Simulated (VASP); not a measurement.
These are PBEsol GGA, VASP's PBE PAW potentials (set 64) (plane waves; VASP) values and carry that method's errors.

Input for VASP

INCAR:
```
! general
SYSTEM  = HfSiO4
PREC    = Accurate
ENCUT   = 400   ! plane-wave cut-off (eV)
LREAL   = F   ! projection in real space or not
LASPH   = T   ! aspherical one-centre terms

! electronic loop
EDIFF   = 1E-6
NELM    = 100   ! most electronic steps
ALGO    = Normal   ! blocked Davidson
LMAXMIX = 6   ! l cut-off of mixed one-centre charges

! smearing
ISMEAR  = 0
SIGMA   = 0.05   ! width (eV)

! functional
GGA     = PS

! ions
ISIF    = 2   ! forces and stress, cell fixed

! output
LWAVE   = F
LCHARG  = F
```

POSCAR:
```
HfSiO4
1
   -3.1974040000     3.1974040000     2.9100750000
    3.1974040000    -3.1974040000     2.9100750000
    3.1974040000     3.1974040000    -2.9100750000
Hf Si O
2 2 8
Direct
  0.0000000000   0.0000000000   0.0000000000
  0.7500000000   0.2500000000   0.5000000000
  0.2500000000   0.7500000000   0.5000000000
  0.5000000000   0.5000000000   0.0000000000
  0.1340900000   0.3192000000   0.8148900000
  0.0692000000   0.7543100000   0.6851100000
  0.5043100000   0.3192000000   0.1851100000
  0.0692000000   0.3840900000   0.3148900000
  0.6159100000   0.9308000000   0.6851100000
  0.6808000000   0.8659100000   0.1851100000
  0.2456900000   0.9308000000   0.3148900000
  0.6808000000   0.4956900000   0.8148900000
```

### KPOINTS
```
Automatic mesh
0
G
  5 5 5
```

POTCAR, in this order: Hf_pv Si O (PBE.64 set). Program: vasp_std.

The resulting files:

**OUTCAR**
```
 ion  position               nearest neighbor table
   1  0.000  0.000  0.000-   8 2.05   9 2.05   6 2.05  11 2.05   7 2.20  12 2.20   5 2.20  10 2.20
                             4 2.91   4 2.91   2 3.51   2 3.51   2 3.51   2 3.51
   2  0.750  0.250  0.500-   5 2.05  10 2.05   7 2.05  12 2.05   6 2.20  11 2.20   9 2.20   8 2.20
                             3 2.91   3 2.91   1 3.51   1 3.51   1 3.51   1 3.51
   3  0.250  0.750  0.500-   6 1.58  11 1.58   9 1.58   8 1.58   2 2.91   2 2.91
   4  0.500  0.500  0.000-   7 1.58  12 1.58  10 1.58   5 1.58   1 2.91   1 2.91
   5  0.134  0.319  0.815-   4 1.58   2 2.05   1 2.20
   6  0.069  0.754  0.685-   3 1.58   1 2.05   2 2.20
   7  0.504  0.319  0.185-   4 1.58   2 2.05   1 2.20
   8  0.069  0.384  0.315-   3 1.58   1 2.05   2 2.20
   9  0.616  0.931  0.685-   3 1.58   1 2.05   2 2.20
  10  0.681  0.866  0.185-   4 1.58   2 2.05   1 2.20
  11  0.246  0.931  0.315-   3 1.58   1 2.05   2 2.20
  12  0.681  0.496  0.815-   4 1.58   2 2.05   1 2.20
  LATTYP: Found a body centered tetragonal cell.
 ALAT       =     6.3948080000
 C/A-ratio  =     0.9101367860
 Subroutine PRICEL returns:
 Original cell was already a primitive cell.
 Subroutine GETGRP returns: Found 16 space group operations
The static configuration has the point symmetry D_2d.
 The point group associated with its full space group is D_4h.
The dynamic configuration has the point symmetry D_2d.
 Subroutine INISYM returns: Found 16 space group operations
 Subroutine IBZKPT returns following result:
 Found     18 irreducible k-points:

 Following reciprocal coordinates:
            Coordinates               Weight
  0.000000  0.000000  0.000000      1.000000
  0.200000 -0.000000  0.000000      8.000000
  0.400000 -0.000000  0.000000      8.000000
  0.200000  0.200000  0.000000      8.000000
  0.400000  0.200000  0.000000     16.000000
 -0.400000  0.200000 -0.000000     16.000000
 -0.200000  0.200000  0.000000      4.000000
  0.400000  0.400000  0.000000      8.000000
 -0.400000  0.400000  0.000000      4.000000
  0.200000  0.200000  0.200000      8.000000
...
```

### OSZICAR
```
       N       E                     dE             d eps       ncg     rms          rms(c)
DAV:   1     0.430980231151E+03    0.43098E+03   -0.37767E+04  1636   0.136E+03
DAV:   2    -0.103655701705E+03   -0.53464E+03   -0.52381E+03  2037   0.362E+02
DAV:   3    -0.127962076657E+03   -0.24306E+02   -0.24245E+02  1872   0.804E+01
DAV:   4    -0.128269932169E+03   -0.30786E+00   -0.30743E+00  2056   0.968E+00
DAV:   5    -0.128274387205E+03   -0.44550E-02   -0.44530E-02  1942   0.106E+00    0.892E+01
DAV:   6    -0.113156914335E+03    0.15117E+02   -0.67980E+01  1899   0.386E+01    0.702E+01
DAV:   7    -0.113018395251E+03    0.13852E+00   -0.37661E+00  2008   0.894E+00    0.401E+01
DAV:   8    -0.112990285708E+03    0.28110E-01   -0.39568E-01  1902   0.359E+00    0.793E+00
DAV:   9    -0.112967639165E+03    0.22647E-01   -0.11856E-01  1822   0.172E+00    0.201E+00
DAV:  10    -0.112967230332E+03    0.40883E-03   -0.48379E-03  1987   0.413E-01    0.339E-01
DAV:  11    -0.112967274141E+03   -0.43810E-04   -0.39142E-04  1944   0.103E-01    0.276E-01
DAV:  12    -0.112967311722E+03   -0.37581E-04   -0.10260E-04  2051   0.487E-02    0.150E-01
DAV:  13    -0.112967321975E+03   -0.10253E-04   -0.22025E-05  2000   0.266E-02    0.498E-02
DAV:  14    -0.112967321681E+03    0.29372E-06   -0.13498E-06  1288   0.635E-03
   1 F= -.11296732E+03 E0= -.11296732E+03  d E =-.162541E-12
```

File OUTCAR:
```
------------------------ aborting loop because EDIFF is reached ----------------------------------------
  FORCE on cell =-STRESS in cart. coord.  units (eV):
  Direction    XX          YY          ZZ          XY          YZ          ZX
  --------------------------------------------------------------------------------------
  Total       11.1654662     11.1654662     13.6892527      0.0000000      0.0000000      0.0000000
  in kB      150.3239713    150.3239713    184.3024555      0.0000000      0.0000000      0.0000000
  external PRESSURE =     161.6501327 kB  Pullay stress =       0.0000000 kB
  volume of cell :      119.00
      direct lattice vectors                 reciprocal lattice vectors
    -3.197404000  3.197404000  2.910075000     0.000000000  0.156376861  0.171816878
     3.197404000 -3.197404000  2.910075000     0.156376861  0.000000000  0.171816878
     3.197404000  3.197404000 -2.910075000     0.156376861  0.156376861  0.000000000
 POSITION                                       TOTAL-FORCE (eV/Angst)
 -----------------------------------------------------------------------------------
      0.00000      0.00000      0.00000        -0.000000      0.000000     -0.000000
      0.00000      3.19740      1.45504        -0.000000      0.000000     -0.000000
      3.19740      0.00000      1.45504        -0.000000      0.000000     -0.000000
      0.00000      0.00000      2.91007        -0.000000      0.000000     -0.000000
      3.19740      2.01366     -1.05228        -0.000000     -0.903579     -0.621575
      4.38115      0.00000      0.40275         0.903579      0.000000     -0.621575
      0.00000      1.18374      1.85779        -0.000000      0.903579     -0.621575
      2.01366      0.00000      0.40275        -0.903579      0.000000     -0.621575
      3.19740      1.18374      2.50732        -0.000000      0.903579      0.621575
      1.18374     -0.00000      3.96236         0.903579      0.000000      0.621575
      3.19740     -1.18374      2.50732        -0.000000     -0.903579      0.621575
      2.01366      3.19740      1.05228        -0.903579      0.000000      0.621575
 -----------------------------------------------------------------------------------
    total drift:                                0.000000     -0.000000      0.000000
  FREE ENERGIE OF THE ION-ELECTRON SYSTEM (eV)
  ---------------------------------------------------
  free  energy   TOTEN  =      -112.9673216810 eV

  energy  without entropy=     -112.9673216810  energy(sigma->0) =     -112.96732168
```
(Selected blocks of OUTCAR.)

At this cut-off the stress carries a Pulay error, which pulls relaxed volumes low.

The structure is a computed database's HfSiO4 entry (zircon type) with its cell scaled down, so the crystal is compressed, hence the large pressure and forces; how it stands against other phases isn't given here. The cell was not relaxed at this level. The run is one of a series of settings (GGA = PS against the base run), some of them coarse on purpose.
